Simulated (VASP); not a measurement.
GW runs with VASP on SiC (wurtzite), on PBE orbitals with a Kohn-Sham gap of 2.73 eV on the mesh.

Space group P6₃mc (No. 186); a = b = 3.0800 Å, c = 5.0500 Å, α = β = 90.00°, γ = 120.00°

```json
[
 {"atom": "Si", "site": "2b", "symmetry": "3m.", "x": "0.3333", "y": "0.6667", "z": "0.0000"},
 {"atom": "C", "site": "2b", "symmetry": "3m.", "x": "0.3333", "y": "0.6667", "z": "0.3750"}
]
```

Settings: PREC = Normal, 500 eV cut-off, 4×4×2 Γ-centred mesh, Gaussian smearing of 0.010 eV, potentials Si_GW C_GW_new.

The mesh is coarse and the basis finite, so the quasiparticle values are not converged. The mesh also misses the K point, where 2H-SiC has its conduction band minimum: the Kohn-Sham and QP gaps given here run from Γ to M and are larger than the true gaps at these levels.

```json
[
 {"run": "run 1", "level": "G0W0@PBE, 1 step(s)", "NBANDS": "128", "ENCUTGW (eV)": "150", "QP gap (eV)": "3.56", "smallest direct QP gap (eV)": "4.87"},
 {"run": "run 2", "level": "G0W0@PBE, 1 step(s)", "NBANDS": "320", "ENCUTGW (eV)": "200", "QP gap (eV)": "…", "smallest direct QP gap (eV)": "…"}
]
```

Q: Complete the blanks.

A: 
- run 2, QP gap (eV): 3.69
- run 2, smallest direct QP gap (eV): 4.98

Left out are failed runs and those that VASP or the mesh makes unfit.

The compound is SiC in the wurtzite structure, the rare 2H polytype. The cell was not relaxed at this level.
